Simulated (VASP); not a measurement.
Output of a VASP run:

### OUTCAR
```
 ion  position               nearest neighbor table
   1  0.000  0.000  0.000-   3 1.91   6 1.91   5 1.98   4 1.98   4 1.98   5 1.98
   2  0.500  0.500  0.500-   4 1.91   5 1.91   3 1.98   6 1.98   3 1.98   6 1.98
   3  0.303  0.303  0.000-   1 1.91   2 1.98   2 1.98
   4  0.803  0.197  0.500-   2 1.91   1 1.98   1 1.98
   5  0.197  0.803  0.500-   2 1.91   1 1.98   1 1.98
   6  0.697  0.697  0.000-   1 1.91   2 1.98   2 1.98
  LATTYP: Found a simple tetragonal cell.
 ALAT       =     4.4725269033
 C/A-ratio  =     0.6853402882
 Subroutine PRICEL returns:
 Original cell was already a primitive cell.
 Subroutine GETGRP returns: Found 16 space group operations
The static configuration has the point symmetry D_2h.
 The point group associated with its full space group is D_4h.
The dynamic configuration has the point symmetry D_2h.
 Subroutine INISYM returns: Found 16 space group operations
 Subroutine IBZKPT returns following result:
 Found     24 irreducible k-points:

 Following reciprocal coordinates:
            Coordinates               Weight
  0.000000  0.000000  0.000000      1.000000
  0.200000  0.000000  0.000000      4.000000
  0.400000  0.000000  0.000000      4.000000
  0.200000  0.200000  0.000000      4.000000
  0.400000  0.200000  0.000000      8.000000
  0.400000  0.400000  0.000000      4.000000
  0.000000  0.000000  0.142857      2.000000
  0.200000  0.000000  0.142857      8.000000
  0.400000  0.000000  0.142857      8.000000
  0.200000  0.200000  0.142857      8.000000
  0.400000  0.200000  0.142857     16.000000
  0.400000  0.400000  0.142857      8.000000
  0.000000  0.000000  0.285714      2.000000
  0.200000  0.000000  0.285714      8.000000
  0.400000  0.000000  0.285714      8.000000
  0.200000  0.200000  0.285714      8.000000
  0.400000  0.200000  0.285714     16.000000
  0.400000  0.400000  0.285714      8.000000
  0.000000  0.000000  0.428571      2.000000
  0.200000  0.000000  0.428571      8.000000
  0.400000  0.000000  0.428571      8.000000
  0.200000  0.200000  0.428571      8.000000
  0.400000  0.200000  0.428571     16.000000
  0.400000  0.400000  0.428571      8.000000
   k-points           NKPTS =     24   k-points in BZ     NKDIM =     24   number of bands    NBANDS=     31
   number of dos      NEDOS =    301   number of ions     NIONS =      6
   total plane-waves  NPLWV =  36288
   dimension x,y,z NGX =    36 NGY =   36 NGZ =   28
   dimension x,y,z NGXF=    72 NGYF=   72 NGZF=   56
   ions per type =               2   4
   PREC   = accura    normal or accurate (medium, high low for compatibility)
   ISTART =      0    job   : 0-new  1-cont  2-samecut
   ICHARG =      2    charge: 1-file 2-atom 10-const
   ISPIN  =      1    spin polarized calculation?
   LNONCOLLINEAR =      F non collinear calculations
   LSORBIT =      F    spin-orbit coupling
   INIWAV =      1    electr: 0-lowe 1-rand  2-diag
   ENCUT  =  620.0 eV  45.57 Ry    6.75 a.u.   9.08  9.08  6.22*2*pi/ulx,y,z
   NELM   =    100;   NELMIN=  2; NELMDL= -5     # of ELM steps
   EDIFF  = 0.1E-05   stopping-criterion for ELM
   LREAL  =      F    real-space projection
   NLSPLINE    = F    spline interpolate recip. space projectors
   LMAXMIX     =    4 max onsite mixed and CHGCAR
   VOSKOWN=      0    Vosko Wilk Nusair interpolation
   EDIFFG = -.2E-01   stopping-criterion for IOM
   NSW    =     40    number of steps for IOM
   NBLOCK =      1;   KBLOCK =     40    inner block; outer block
   IBRION =      2    ionic relax: 0-MD 1-quasi-New 2-CG
   NFREE  =      1    steps in history (QN), initial steepest desc. (CG)
   ISIF   =      3    stress and relaxation
   ISYM   =      2    0-nonsym 1-usesym 2-fastsym
   TEIN   =    0.0    initial temperature
   TEBEG  =    0.0;   TEEND  =   0.0 temperature during run
   SMASS  =  -3.00    Nose mass-parameter (am)
   PSTRESS=  300.0 pullay stress
   NELECT =      52.0000    total number of electrons
   EFERMI =   0.00;   METHOD = LEGACY
   ISMEAR =     0;   SIGMA  =   0.05  broadening in eV -4-tet -1-fermi 0-gaus
...
```

### OSZICAR
```
...
DAV:   1    -0.250608205336E+02   -0.18765E+01   -0.21908E+01  1920   0.671E+01    0.880E+00
DAV:   2    -0.239401423544E+02    0.11207E+01   -0.35758E+00  1819   0.242E+01    0.312E+00
DAV:   3    -0.238362777883E+02    0.10386E+00   -0.19439E-01  1783   0.124E+01    0.155E+00
DAV:   4    -0.238097486329E+02    0.26529E-01   -0.50169E-02  2360   0.435E+00    0.241E-01
DAV:   5    -0.238102925033E+02   -0.54387E-03   -0.11691E-02  1600   0.119E+00    0.703E-02
DAV:   6    -0.238102671584E+02    0.25345E-04   -0.42998E-04  1795   0.259E-01    0.299E-02
DAV:   7    -0.238102998371E+02   -0.32679E-04   -0.39137E-05  2229   0.722E-02    0.320E-02
DAV:   8    -0.238102869167E+02    0.12920E-04   -0.63011E-05  2176   0.915E-02    0.436E-03
DAV:   9    -0.238102872343E+02   -0.31755E-06   -0.22304E-06  1220   0.135E-02
   3 F= -.12827050E+02 E0= -.12827050E+02  d E =-.861757E-01
       N       E                     dE             d eps       ncg     rms          rms(c)
DAV:   1    -0.238095742362E+02    0.71268E-03   -0.27610E-01  1488   0.415E+00    0.472E-01
DAV:   2    -0.238079898582E+02    0.15844E-02   -0.10576E-02  1796   0.125E+00    0.277E-01
DAV:   3    -0.238067670119E+02    0.12228E-02   -0.93416E-04  2363   0.438E-01    0.523E-02
DAV:   4    -0.238067538787E+02    0.13133E-04   -0.26924E-04  1733   0.143E-01    0.154E-02
DAV:   5    -0.238067540313E+02   -0.15258E-06   -0.18435E-05  1692   0.488E-02    0.501E-03
DAV:   6    -0.238067541141E+02   -0.82767E-07   -0.20674E-06  1165   0.180E-02
   4 F= -.12828329E+02 E0= -.12828329E+02  d E =-.127960E-02
       N       E                     dE             d eps       ncg     rms          rms(c)
DAV:   1    -0.238049843552E+02    0.17697E-02   -0.11660E-01  1488   0.270E+00    0.307E-01
DAV:   2    -0.238043137447E+02    0.67061E-03   -0.44693E-03  1796   0.815E-01    0.180E-01
DAV:   3    -0.238037968443E+02    0.51690E-03   -0.39728E-04  2356   0.286E-01    0.340E-02
DAV:   4    -0.238037913508E+02    0.54935E-05   -0.11416E-04  1772   0.933E-02    0.101E-02
DAV:   5    -0.238037914108E+02   -0.59970E-07   -0.76880E-06  1663   0.326E-02
   5 F= -.12828563E+02 E0= -.12828563E+02  d E =-.151274E-02
       N       E                     dE             d eps       ncg     rms          rms(c)
DAV:   1    -0.238064284960E+02   -0.26371E-02   -0.21919E-01  1488   0.366E+00    0.319E-01
DAV:   2    -0.238057724685E+02    0.65603E-03   -0.56532E-03  1769   0.790E-01    0.191E-01
DAV:   3    -0.238051742866E+02    0.59818E-03   -0.40019E-04  2281   0.278E-01    0.285E-02
DAV:   4    -0.238051716542E+02    0.26324E-05   -0.85897E-05  1608   0.815E-02    0.103E-02
DAV:   5    -0.238051720746E+02   -0.42037E-06   -0.38017E-06  1648   0.264E-02
   6 F= -.12829225E+02 E0= -.12829225E+02  d E =-.662650E-03
       N       E                     dE             d eps       ncg     rms          rms(c)
DAV:   1    -0.238111397450E+02   -0.59681E-02   -0.75479E-01  1488   0.679E+00    0.591E-01
DAV:   2    -0.238088859271E+02    0.22538E-02   -0.19540E-02  1769   0.147E+00    0.355E-01
DAV:   3    -0.238068232701E+02    0.20627E-02   -0.13809E-03  2305   0.522E-01    0.529E-02
DAV:   4    -0.238068136320E+02    0.96381E-05   -0.29310E-04  1600   0.155E-01    0.191E-02
DAV:   5    -0.238068153509E+02   -0.17189E-05   -0.16211E-05  1719   0.393E-02    0.598E-03
DAV:   6    -0.238068151835E+02    0.16735E-06   -0.18003E-06   871   0.116E-02
   7 F= -.12829707E+02 E0= -.12829707E+02  d E =-.114411E-02
```

File OUTCAR:
```
------------------------ aborting loop because EDIFF is reached ----------------------------------------
  FORCE on cell =-STRESS in cart. coord.  units (eV):
  Direction    XX          YY          ZZ          XY          YZ          ZX
  --------------------------------------------------------------------------------------
  Total       10.9130661     10.9130661     10.8968624      0.0000000      0.0000000      0.0000000
  in kB      298.2497481    298.2497481    297.8069062      0.0000000      0.0000000      0.0000000
  external PRESSURE =      -1.8978659 kB  Pullay stress =     300.0000000 kB
  volume of cell :       58.62
      direct lattice vectors                 reciprocal lattice vectors
     4.383169855 -0.000000000  0.000000000     0.228145391  0.000000000  0.000000000
    -0.000000000  4.383169855  0.000000000     0.000000000  0.228145391  0.000000000
     0.000000000  0.000000000  3.051410817     0.000000000  0.000000000  0.327717263
 POSITION                                       TOTAL-FORCE (eV/Angst)
 -----------------------------------------------------------------------------------
     -0.00000      0.00000      0.00000        -0.000000      0.000000      0.000000
      2.19158      2.19158      1.52571        -0.000000      0.000000      0.000000
      1.32899      1.32899      0.00000         0.003343      0.003343      0.000000
      3.52058      0.86259      1.52571         0.003343     -0.003343     -0.000000
      0.86259      3.52058      1.52571        -0.003343      0.003343      0.000000
      3.05418      3.05418      0.00000        -0.003343     -0.003343     -0.000000
 -----------------------------------------------------------------------------------
    total drift:                                0.000000      0.000000      0.000000
  FREE ENERGIE OF THE ION-ELECTRON SYSTEM (eV)
  ---------------------------------------------------
  free  energy   TOTEN  =       -23.8068151835 eV

  energy  without entropy=      -23.8068151835  energy(sigma->0) =      -23.80681518
  enthalpy is  TOTEN    =       -12.8297067311 eV   P V=       10.9771084525

 reached required accuracy - stopping structural energy minimisation
```
(Selected blocks of OUTCAR.)

File POSCAR:
```
ZnF2
1
    4.4725269033     0.0000000000     0.0000000000
    0.0000000000     4.4725269033     0.0000000000
    0.0000000000     0.0000000000     3.0652028768
Zn F
2 4
Direct
  0.0000000000   0.0000000000   0.0000000000
  0.5000000000   0.5000000000   0.5000000000
  0.3025718536   0.3025718536   0.0000000000
  0.8025718536   0.1974281464   0.5000000000
  0.1974281464   0.8025718536   0.5000000000
  0.6974281464   0.6974281464   0.0000000000
```

Question: Reconstruct the remaining input files.

Answer: This is not unique; one that fits is the input of the run itself, PBEsol GGA, plane waves, VASP's PBE PAW potentials (set 64).

### KPOINTS
```
kpoints
0
G
  5 5 7
```

**INCAR**
```
SYSTEM = ZnF2
PREC = Accurate
ENCUT = 620
EDIFF = 1E-6
NELM = 100
ALGO = Normal
LREAL = .FALSE.
LASPH = .TRUE.
ISMEAR = 0
SIGMA = 0.05
GGA = PS
LMAXMIX = 4
LWAVE = .FALSE.
LCHARG = .FALSE.
IBRION = 2
ISIF = 3
NSW = 40
EDIFFG = -0.02
PSTRESS = 300
```

POTCAR, in this order: Zn F (PBE.64 set). Program: vasp_std.

Energy and stress use the plane-wave basis of the starting cell.

The compound is ZnF2 in the rutile structure. This run relaxes it under an external pressure of 30 GPa. Symmetry was kept, so distortions that lower it aren't found.
